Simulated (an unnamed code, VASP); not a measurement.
## Cross-check of HfTe2 between VASP and the unnamed code

Wanted: the spread between two codes on one cell, functional and k mesh. The cell is taken from a series of runs on this material, whose earlier steps may have relaxed, scaled, displaced or heated it; both programs get it as it stands.

Calculated with the unnamed code; plane waves, with VASP 6.6.1 beside it; PBEsol.

**1. The structure**

The cell holds 3 atoms: 1 Hf and 2 Te. Its edges and angles: a = 4.074 Å, b = 3.930 Å, c = 30.424 Å, α = 90.0°, β = 90.0°, γ = 121.2°. Vacuum lies along c.

Structure file:

```
Hf Te
1.0
     4.07430    0.00000    0.00000
    -2.03715    3.36042    0.00000
     0.00000    0.00000   30.42400
Hf Te
1 2
Cartesian
  0.0000 0.0000 10.0000
  0.0000 2.2717 11.7354
  2.0371 1.0887 8.2646
```

**2. VASP: zone-centre phonons, PBEsol**

Second derivatives magnify differences that forces hide, and they need a tight electronic threshold.

Lines of VASP's logs that name or quote its potential files are left out.

File INCAR:

```
SYSTEM = HfTe2
PREC = Accurate
ENCUT = 500
EDIFF = 1E-08
NELM = 120
ISMEAR = 1
SIGMA = 0.2
LREAL = .FALSE.
ALGO = Normal
GGA = PS
NBANDS = 17
LASPH = .TRUE.
LORBIT = 11
LWAVE = .FALSE.
LCHARG = .FALSE.
ISIF = 2
IBRION = 8
GGA_COMPAT = .FALSE.
NELMDL = -8
KPAR = 2
```

File POSCAR:

```
HfTe2
1.0
    4.0742985920      0.0000000000      0.0000000000
   -2.0371492960      3.3604248414      0.0000000000
    0.0000000000      0.0000000000     30.4240000000
Hf Te
1 2
Direct
    0.0000000000      0.0000000000      0.3286878780
    0.3380152250      0.6760304500      0.3857296990
    0.6619847750      0.3239695500      0.2716460570
```

File KPOINTS:

```
Automatic mesh
0
Gamma
12 12 1
0 0 0
```

PAW data sets: Hf_pv and Te (PBE family, release 64).

The run is started by

```
$ mpirun -np 2 vasp_std
```

Numbers of over 12 decimals in the logs are rounded to 6 here.

Log:

```text
[banner, memory and clock lines left out]
running    2 mpi-ranks, on    1 nodes
 distrk:  each k-point on    1 cores,    2 groups
 distr:  one band on    1 cores,    1 groups

 POSCAR found type information on POSCAR HfTe
 POSCAR found :  2 types and       3 ions
|                                                                             |
|               ----> ADVICE to this user running VASP <----                  |
|                                                                             |
|     You enforced a specific xc type in the INCAR file but a different       |
|     [... a line on the potential file left out ...]
|     I HOPE YOU KNOW WHAT YOU ARE DOING!                                     |
|                                                                             |

 LDA part: xc-table for (Slater+PW92), standard interpolation
 POSCAR, INCAR and KPOINTS ok, starting setup
 FFT: planning ... GRIDC
 FFT: planning ... GRID_SOFT
 FFT: planning ... GRID
 WAVECAR not read
 entering main loop
       N       E                     dE             d eps       ncg     rms          rms(c)
DAV:   1     0.907515835305E+02    0.90752E+02   -0.83605E+03  1846   0.851E+02
DAV:   2    -0.114511924055E+02   -0.10220E+03   -0.10089E+03  1892   0.149E+02
DAV:   3    -0.206119445717E+02   -0.91608E+01   -0.91272E+01  2149   0.439E+01
DAV:   4    -0.208529926388E+02   -0.24105E+00   -0.24078E+00  2385   0.792E+00
DAV:   5    -0.208556342591E+02   -0.26416E-02   -0.26411E-02  2323   0.885E-01
DAV:   6    -0.208557052430E+02   -0.70984E-04   -0.70981E-04  2401   0.101E-01
DAV:   7    -0.208557064690E+02   -0.12259E-05   -0.12258E-05  2372   0.150E-02
DAV:   8    -0.208557065021E+02   -0.33151E-07   -0.33082E-07  2418   0.190E-03    0.429E+01
DAV:   9    -0.199441437411E+02    0.91156E+00   -0.29412E+00  1625   0.736E+00    0.306E+01
DAV:  10    -0.198797254422E+02    0.64418E-01   -0.15226E+00  1874   0.634E+00    0.956E+00
DAV:  11    -0.198250852834E+02    0.54640E-01   -0.22903E-01  1837   0.245E+00    0.979E-01
DAV:  12    -0.198222282825E+02    0.28570E-02   -0.28304E-02  2158   0.862E-01    0.562E-01
DAV:  13    -0.198220283840E+02    0.19990E-03   -0.35483E-03  1937   0.294E-01    0.235E-01
DAV:  14    -0.198219551574E+02    0.73227E-04   -0.20258E-04  2361   0.717E-02    0.134E-01
[...]
DAV:  24    -0.198225926602E+02   -0.83592E-05   -0.37799E-07  1694   0.122E-03    0.559E-04
DAV:  25    -0.198225940173E+02   -0.13571E-05   -0.14052E-08  1598   0.307E-04    0.263E-04
DAV:  26    -0.198225955789E+02   -0.15616E-05   -0.34220E-08  1642   0.467E-04    0.384E-04
DAV:  27    -0.198225956840E+02   -0.10508E-06    0.72137E-12  1749   0.115E-04    0.253E-04
DAV:  28    -0.198225958399E+02   -0.15585E-06   -0.35142E-10  1391   0.103E-04    0.835E-05
DAV:  29    -0.198225958539E+02   -0.14073E-07    0.71613E-10  1453   0.302E-05    0.538E-05
DAV:  30    -0.198225958688E+02   -0.14817E-07    0.72463E-10  1249   0.210E-05    0.188E-05
DAV:  31    -0.198225958733E+02   -0.45857E-08    0.75589E-10  1200   0.110E-05
   1 F= -.19822596E+02 E0= -.19821669E+02  d E =-.277964E-02
 Linear response reoptimize wavefunctions to high precision
DAV:   1    -0.198225958746E+02   -0.12474E-08    0.76474E-10  1378   0.637E-06
DAV:   2    -0.198225958746E+02   -0.47294E-10    0.76460E-10   854   0.272E-06
 Linear response DOF=           6
 Linear response progress:
  Degree of freedom:   1/  6
       N       E                     dE             d eps       ncg     rms          rms(c)
RMM:   1    -0.217332619834E+00   -0.21733E+00    0.47499E+00  1606   0.132E+01
RMM:   2    -0.226196937205E+00   -0.88643E-02   -0.40883E-02  2240   0.127E+00    0.442E-01
RMM:   3    -0.225831244573E+00    0.36569E-03   -0.23196E-03  3125   0.235E-01    0.139E-01
RMM:   4    -0.225543712637E+00    0.28753E-03   -0.21664E-04  3178   0.702E-02    0.117E-01
RMM:   5    -0.225209683975E+00    0.33403E-03   -0.45471E-05  2932   0.421E-02    0.107E-02
RMM:   6    -0.225176157117E+00    0.33527E-04   -0.56977E-06  3377   0.129E-02    0.302E-03
RMM:   7    -0.225182874876E+00   -0.67178E-05   -0.10180E-06  3130   0.420E-03    0.464E-03
RMM:   8    -0.225181768253E+00    0.11066E-05    0.40950E-07  3387   0.154E-03    0.175E-03
RMM:   9    -0.225180899701E+00    0.86855E-06    0.40610E-07  3376   0.608E-04    0.222E-04
RMM:  10    -0.225180637282E+00    0.26242E-06    0.29926E-07  3443   0.272E-04    0.322E-04
RMM:  11    -0.225180603069E+00    0.34213E-07    0.15761E-07  3591   0.122E-04    0.163E-04
RMM:  12    -0.225180507241E+00    0.95828E-07    0.92407E-08  3478   0.682E-05    0.104E-04
RMM:  13    -0.225180445899E+00    0.61342E-07    0.73384E-08  3319   0.451E-05    0.668E-06
RMM:  14    -0.225180429457E+00    0.16441E-07    0.29599E-08  3364   0.262E-05    0.557E-06
RMM:  15    -0.225180420932E+00    0.85252E-08    0.41788E-08  3064   0.171E-05    0.483E-06
 first order change of Fermi-energy   0.14525E-02
 force on displaced ion       1 direction 1 :  -3.568   0.000   0.000
 Linear response progress:
  Degree of freedom:   2/  6
       N       E                     dE             d eps       ncg     rms          rms(c)
RMM:   1    -0.215571621419E+00   -0.21557E+00    0.47875E+00  1583   0.132E+01
RMM:   2    -0.225070760975E+00   -0.94991E-02   -0.39870E-02  2249   0.127E+00    0.442E-01
[...]
RMM:   4    -0.266759435182E+00    0.34384E-03   -0.29558E-04  3381   0.865E-02    0.145E-01
RMM:   5    -0.266375259876E+00    0.38418E-03   -0.10199E-04  3005   0.538E-02    0.273E-02
RMM:   6    -0.266320980621E+00    0.54279E-04   -0.25660E-05  3429   0.216E-02    0.117E-02
RMM:   7    -0.266332268592E+00   -0.11288E-04   -0.74807E-06  3176   0.811E-03    0.703E-03
RMM:   8    -0.266351131392E+00   -0.18863E-04    0.86037E-06  3282   0.627E-03    0.180E-03
RMM:   9    -0.266349893200E+00    0.12382E-05    0.99029E-06  3134   0.277E-03    0.114E-03
RMM:  10    -0.266349145278E+00    0.74792E-06    0.62711E-06  3162   0.184E-03    0.596E-04
RMM:  11    -0.266349229244E+00   -0.83966E-07    0.48567E-06  3391   0.969E-04    0.500E-04
RMM:  12    -0.266348860312E+00    0.36893E-06    0.27951E-06  3140   0.619E-04    0.161E-04
RMM:  13    -0.266348279524E+00    0.58079E-06    0.17239E-06  2995   0.524E-04    0.241E-04
RMM:  14    -0.266348385397E+00   -0.10587E-06    0.11295E-06  3164   0.276E-04    0.107E-04
RMM:  15    -0.266348432228E+00   -0.46831E-07    0.70612E-07  3068   0.190E-04    0.944E-05
RMM:  16    -0.266348422944E+00    0.92838E-08    0.32424E-07  3330   0.105E-04    0.541E-05
RMM:  17    -0.266348375340E+00    0.47604E-07    0.24656E-07  3064   0.876E-05    0.349E-05
RMM:  18    -0.266348318081E+00    0.57259E-07    0.11556E-07  3172   0.780E-05    0.198E-05
RMM:  19    -0.266348323779E+00   -0.56977E-08    0.80852E-08  3277   0.363E-05    0.174E-05
 first order change of Fermi-energy   0.12133E-03
 force on displaced ion       1 direction 3 :   0.000  -0.791 -11.736
 Linear response progress:
  Degree of freedom:   4/  6
       N       E                     dE             d eps       ncg     rms          rms(c)
RMM:   1    -0.439660116731E-01   -0.43966E-01    0.52043E-02  6178   0.103E+00
RMM:   2    -0.447880496363E-01   -0.82204E-03   -0.24410E-03  4779   0.254E-01    0.288E-01
RMM:   3    -0.448941177496E-01   -0.10607E-03   -0.30037E-04  4393   0.947E-02    0.180E-01
RMM:   4    -0.451085463288E-01   -0.21443E-03   -0.10222E-04  4398   0.549E-02    0.116E-02
RMM:   5    -0.450914794833E-01    0.17067E-04   -0.61747E-06  4648   0.143E-02    0.694E-03
RMM:   6    -0.450769993462E-01    0.14480E-04   -0.91840E-07  4612   0.576E-03    0.272E-03
RMM:   7    -0.450762879013E-01    0.71144E-06   -0.46530E-08  4915   0.164E-03    0.211E-03
RMM:   8    -0.450746921917E-01    0.15957E-05   -0.22594E-08  4649   0.611E-04    0.620E-04
RMM:   9    -0.450750766815E-01   -0.38449E-06   -0.27881E-08  4926   0.218E-04    0.323E-04
RMM:  10    -0.450750932530E-01   -0.16571E-07    0.50921E-09  4933   0.805E-05    0.895E-05
RMM:  11    -0.450750728807E-01    0.20372E-07    0.60753E-09  5001   0.257E-05    0.265E-05
RMM:  12    -0.450750445220E-01    0.28359E-07    0.48375E-10  4727   0.127E-05    0.297E-06
RMM:  13    -0.450750418730E-01    0.26490E-08   -0.39685E-09  4933   0.584E-06    0.161E-06
 first order change of Fermi-energy  -0.76258E-03
 force on displaced ion       2 direction 1 :  -3.276   0.003   0.000
 Linear response progress:
  Degree of freedom:   5/  6
       N       E                     dE             d eps       ncg     rms          rms(c)
RMM:   1    -0.431845500858E-01   -0.43185E-01    0.47903E-02  3577   0.102E+00
RMM:   2    -0.439372584215E-01   -0.75271E-03   -0.22979E-03  2757   0.246E-01    0.280E-01
RMM:   3    -0.440394344405E-01   -0.10218E-03   -0.27967E-04  2542   0.911E-02    0.175E-01
RMM:   4    -0.442369025197E-01   -0.19747E-03   -0.91588E-05  2554   0.529E-02    0.134E-02
RMM:   5    -0.442256452654E-01    0.11257E-04   -0.58890E-06  2716   0.138E-02    0.731E-03
RMM:   6    -0.442134409740E-01    0.12204E-04   -0.93805E-07  2690   0.544E-03    0.359E-03
RMM:   7    -0.442119530456E-01    0.14879E-05   -0.83881E-08  2951   0.150E-03    0.261E-03
RMM:   8    -0.442110188787E-01    0.93417E-06   -0.12441E-08  2754   0.657E-04    0.667E-04
RMM:   9    -0.442109078048E-01    0.11107E-06   -0.15176E-09  2871   0.206E-04    0.163E-04
RMM:  10    -0.442110938913E-01   -0.18609E-06   -0.13914E-09  2718   0.951E-05    0.824E-05
RMM:  11    -0.442110807995E-01    0.13092E-07    0.12294E-08  2710   0.452E-05    0.359E-05
RMM:  12    -0.442110626890E-01    0.18111E-07    0.31968E-10  2713   0.205E-05    0.805E-06
RMM:  13    -0.442110389741E-01    0.23715E-07   -0.87406E-09  2678   0.293E-05    0.162E-05
RMM:  14    -0.442110526114E-01   -0.13637E-07   -0.12979E-08  2571   0.853E-06    0.899E-06
RMM:  15    -0.442110573644E-01   -0.47530E-08   -0.68274E-09  2630   0.121E-05    0.379E-06
 first order change of Fermi-energy  -0.86081E-01
 force on displaced ion       2 direction 2 :   0.000  -3.253  -0.371
 Linear response progress:
  Degree of freedom:   6/  6
       N       E                     dE             d eps       ncg     rms          rms(c)
RMM:   1    -0.768363692895E-01   -0.76836E-01    0.64962E-02  3601   0.106E+00
RMM:   2    -0.768729495193E-01   -0.36580E-04   -0.23766E-03  2816   0.250E-01    0.410E-01
RMM:   3    -0.767824670033E-01    0.90483E-04   -0.40101E-04  2555   0.989E-02    0.234E-01
RMM:   4    -0.768118416367E-01   -0.29375E-04   -0.76590E-05  2634   0.439E-02    0.562E-02
RMM:   5    -0.768127098711E-01   -0.86823E-06   -0.13817E-05  2552   0.193E-02    0.122E-02
RMM:   6    -0.767998361622E-01    0.12874E-04   -0.14506E-06  2626   0.679E-03    0.741E-03
RMM:   7    -0.767918365592E-01    0.79996E-05   -0.42768E-07  2718   0.325E-03    0.288E-03
RMM:   8    -0.767977383806E-01   -0.59018E-05   -0.14559E-07  2620   0.164E-03    0.261E-03
RMM:   9    -0.767986795670E-01   -0.94119E-06   -0.21172E-08  2758   0.585E-04    0.116E-03
RMM:  10    -0.767978321634E-01    0.84740E-06    0.48571E-09  2617   0.409E-04    0.554E-04
RMM:  11    -0.767987395241E-01   -0.90736E-06   -0.69421E-09  2743   0.276E-04    0.164E-04
RMM:  12    -0.767989396178E-01   -0.20009E-06    0.69497E-09  2671   0.841E-05    0.129E-04
RMM:  13    -0.767996842714E-01   -0.74465E-06   -0.11883E-08  2822   0.251E-04    0.223E-04
RMM:  14    -0.767996997831E-01   -0.15512E-07   -0.81778E-10  2807   0.536E-05    0.135E-04
RMM:  15    -0.767997369027E-01   -0.37120E-07    0.22113E-09  2865   0.700E-05    0.170E-05
RMM:  16    -0.767997629469E-01   -0.26044E-07    0.30677E-09  2840   0.237E-05    0.303E-05
RMM:  17    -0.767997608066E-01    0.21403E-08    0.61461E-10  2829   0.347E-05    0.616E-06
 first order change of Fermi-energy   0.62664E-01
 force on displaced ion       2 direction 3 :   0.000  -0.362  -7.351
 Linear response finished
```

From OUTCAR (step 2):

```text
ion  position               nearest neighbor table
   1  0.000  0.000  0.329-   3 2.86   2 2.86   3 2.89   3 2.89   2 2.89   2 2.89
   2  0.338  0.676  0.386-   1 2.86   1 2.89   1 2.89
   3  0.662  0.324  0.272-   1 2.86   1 2.89   1 2.89

  LATTYP: Found a base centered orthorhombic cell.
 ALAT       =     4.0742985920
 B/A-ratio  =     1.6495721978
 C/A-ratio  =     7.4672975760

 Subroutine GETGRP returns: Found  4 space group operations
 (whereof  2 operations were pure point group operations)

The static configuration has the point symmetry C_1h.
 The point group associated with its full space group is C_2h.

 Found     43 irreducible k-points:

   k-points           NKPTS =     43   k-points in BZ     NKDIM =     43   number of bands    NBANDS=     17

   dimension x,y,z NGX =    30 NGY =   30 NGZ =  224
   dimension x,y,z NGXF=    60 NGYF=   60 NGZF=  448

   ENCUT  =  500.0 eV  36.75 Ry    6.06 a.u.   7.43  7.16 55.47*2*pi/ulx,y,z

   NELECT =      22.0000    total number of electrons

 k-points in reciprocal lattice and weights: Automatic mesh
   0.00000000  0.00000000  0.00000000       0.007
   0.08333333 -0.00000000  0.00000000       0.028
   0.16666667  0.00000000  0.00000000       0.028
   0.25000000 -0.00000000  0.00000000       0.028
   0.33333333 -0.00000000  0.00000000       0.028
   0.41666667 -0.00000000  0.00000000       0.028
   0.50000000 -0.00000000  0.00000000       0.014
   0.00000000  0.08333333  0.00000000       0.014
   0.08333333  0.08333333  0.00000000       0.028
[...]
0.16666667  0.41666667  0.00000000       0.014
   0.00000000  0.50000000  0.00000000       0.007

 average (electrostatic) potential at core
       1 -45.7105       2 -96.3473       3 -96.3473

  Total       -1.8582415     -0.3209188     -0.0580744      0.0000000     -0.0021028      0.0000000
  in kB       -7.1474214     -1.2343614     -0.2233736      0.0000000     -0.0080880      0.0000000
  external PRESSURE =      -2.8683855 kB  Pullay stress =       0.0000000 kB

  energy-cutoff  :      500.00
  volume of cell :      416.55
      direct lattice vectors                 reciprocal lattice vectors
     4.074298592  0.000000000  0.000000000     0.245441019  0.148790711  0.000000000
    -2.037149296  3.360424841  0.000000000     0.000000000  0.297581421  0.000000000
     0.000000000  0.000000000 30.424000000     0.000000000  0.000000000  0.032868788

 POSITION                                       TOTAL-FORCE (eV/Angst)
 -----------------------------------------------------------------------------------
      0.00000      0.00000     10.00000         0.000000      0.000000      0.000000
      0.00000      2.27175     11.73544         0.000000     -0.000633     -0.014813
      2.03715      1.08868      8.26456        -0.000000      0.000633      0.014813
 -----------------------------------------------------------------------------------
    total drift:                                0.000000      0.000000     -0.000007

 Eigenvectors and eigenvalues of the dynamical matrix
 ----------------------------------------------------

   1 f  =    5.242613 THz    32.940306 2PiTHz  174.874732 cm-1    21.681694 meV
             X         Y         Z           dx          dy          dz
      0.000000  0.000000 10.000000     0.000000   -0.070639   -0.763763
      0.000000  2.271750 11.735440     0.000000    0.042222    0.451725
      2.037149  1.088675  8.264560    -0.000000    0.042222    0.451725

   2 f  =    4.119354 THz    25.882668 2PiTHz  137.406876 cm-1    17.036274 meV
             X         Y         Z           dx          dy          dz
      0.000000  0.000000 10.000000     0.000000    0.000000   -0.000000
      0.000000  2.271750 11.735440     0.000000    0.058528    0.704680
      2.037149  1.088675  8.264560    -0.000000   -0.058528   -0.704680

   3 f  =    3.048323 THz    19.153178 2PiTHz  101.681109 cm-1    12.606845 meV
             X         Y         Z           dx          dy          dz
      0.000000  0.000000 10.000000    -0.000000    0.000000   -0.000000
      0.000000  2.271750 11.735440    -0.000000    0.704680   -0.058528
      2.037149  1.088675  8.264560     0.000000   -0.704680    0.058528

   4 f  =    3.024391 THz    19.002809 2PiTHz  100.882824 cm-1    12.507870 meV
             X         Y         Z           dx          dy          dz
      0.000000  0.000000 10.000000    -0.000000    0.000000   -0.000000
      0.000000  2.271750 11.735440    -0.707107   -0.000000    0.000000
      2.037149  1.088675  8.264560     0.707107    0.000000   -0.000000

   5 f  =    2.879132 THz    18.090122 2PiTHz   96.037515 cm-1    11.907129 meV
             X         Y         Z           dx          dy          dz
      0.000000  0.000000 10.000000    -0.767743    0.000000   -0.000000
      0.000000  2.271750 11.735440     0.453084   -0.000000    0.000000
      2.037149  1.088675  8.264560     0.453084   -0.000000   -0.000000

   6 f  =    2.713830 THz    17.051496 2PiTHz   90.523619 cm-1    11.223493 meV
             X         Y         Z           dx          dy          dz
      0.000000  0.000000 10.000000    -0.000000   -0.762579    0.071168
      0.000000  2.271750 11.735440     0.000000    0.452724   -0.041776
      2.037149  1.088675  8.264560     0.000000    0.452724   -0.041776

   7 f/i=    0.000065 THz     0.000409 2PiTHz    0.002169 cm-1     0.000269 meV
             X         Y         Z           dx          dy          dz
      0.000000  0.000000 10.000000     0.000000    0.107375   -0.632470
      0.000000  2.271750 11.735440     0.000000    0.090797   -0.534773
      2.037149  1.088675  8.264560     0.000000    0.090797   -0.534773

   8 f/i=    0.002899 THz     0.018214 2PiTHz    0.096693 cm-1     0.011988 meV
             X         Y         Z           dx          dy          dz
      0.000000  0.000000 10.000000     0.640758   -0.000000    0.000000
      0.000000  2.271750 11.735440     0.542876   -0.000000    0.000000
      2.037149  1.088675  8.264560     0.542876   -0.000000    0.000000

   9 f/i=    0.005873 THz     0.036898 2PiTHz    0.195887 cm-1     0.024287 meV
             X         Y         Z           dx          dy          dz
      0.000000  0.000000 10.000000    -0.000000    0.633998    0.107620
      0.000000  2.271750 11.735440    -0.000000    0.533867    0.090652
      2.037149  1.088675  8.264560    -0.000000    0.533867    0.090652

 ELASTIC MODULI CONTR FROM IONIC RELAXATION (kBar)
 Direction    XX          YY          ZZ          XY          YZ          ZX
 --------------------------------------------------------------------------------
 XX         -74.4201    -47.7254   -111.0161     -0.0000     37.3502      0.0000
 YY         -47.7254    -85.8411   -117.9728     -0.0000    -51.0381      0.0000
 ZZ        -111.0161   -117.9728   -205.2248     -0.0000     -7.7925      0.0000
 XY          -0.0000     -0.0000     -0.0000    -15.0186      0.0000     38.9769
 YZ          37.3502    -51.0381     -7.7925      0.0000   -120.5582     -0.0000
 ZX           0.0000      0.0000      0.0000     38.9769     -0.0000   -101.1544
 --------------------------------------------------------------------------------
```

Harder data sets than Hf_pv exist (the GW ones), and pressures, volumes and forces can shift noticeably with them.

(Part 1 of 2 ends here.)

[Lines on the potential files, build, host, timing and source positions are cut from VASP's logs without a mark.]

[Logs are printed without paths, hosts, clocks, repeated set-up lines and the standing remarks that a program may print on its own settings, such as how far it seeks lower states.]

[Hosts, paths, dates, database ids (printed as entryN), source tags and the programs' standing remarks are cut or masked in the printed files.]

[VASP runs that did not converge can be left out without a line of their own.]
